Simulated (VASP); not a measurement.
The input files of a VASP run:

**POSCAR**
```
TiC
1
    0.0000000000     2.1671076671     2.1671076671
    2.1671076671     0.0000000000     2.1671076671
    2.1671076671     2.1671076671    -0.0000000000
Ti C
1 1
Direct
  0.0000000000   0.0000000000   0.0000000000
  0.4538555460   0.4538555460   0.5461444540
```

### KPOINTS
```
Automatic mesh
0
Gamma
14 14 14
0 0 0
```

### INCAR
```
SYSTEM = TiC
PREC = Accurate; ENCUT = 600; LREAL = F
LASPH = T
EDIFF = 1E-7; NELM = 100; ALGO = Normal
LMAXMIX = 4
ISMEAR = 1; SIGMA = 0.1
GGA = PE
ISIF = 2
LWAVE = F; LCHARG = F
```

POTCAR, in this order: Ti_sv C (PBE.64 set). Program: vasp_std.

Problem. Translate this PBE calculation to the unnamed code.

Solution. One equivalent input (not run):
Unnamed-code input:
```yaml
crystal:
  lattice:
    - [0.0000000, 2.1671077, 2.1671077]
    - [2.1671077, 0.0000000, 2.1671077]
    - [2.1671077, 2.1671077, 0.0000000]
  atoms:
    - { symbol: Ti, position: [0.0000000, 0.0000000, 0.0000000] }
    - { symbol: C, position: [0.4538555, 0.4538555, 0.5461445] }
kpoints:
  mp_grid: { grid: [14, 14, 14] }
hamiltonian:
  xc: pbe
  pseudopotentials: { kind: paw }
scf:
  occupations: { method: methfessel_paxton, width: 0.1 }
  max_iter: 100
output: { forces: true, stress: true, eigenvalues: true }
```
What does not carry over: each code has its own PAW files, so the cut-off isn't converted (ENCUT is set for VASP's; basis.ecutwfc is left out, and the unnamed code then takes the one that its files recommend); the unnamed code stops its SCF on the density residual and VASP on the energy change (EDIFF).

The compound is TiC in the rock salt structure. This cell was strained or had an atom moved on purpose.
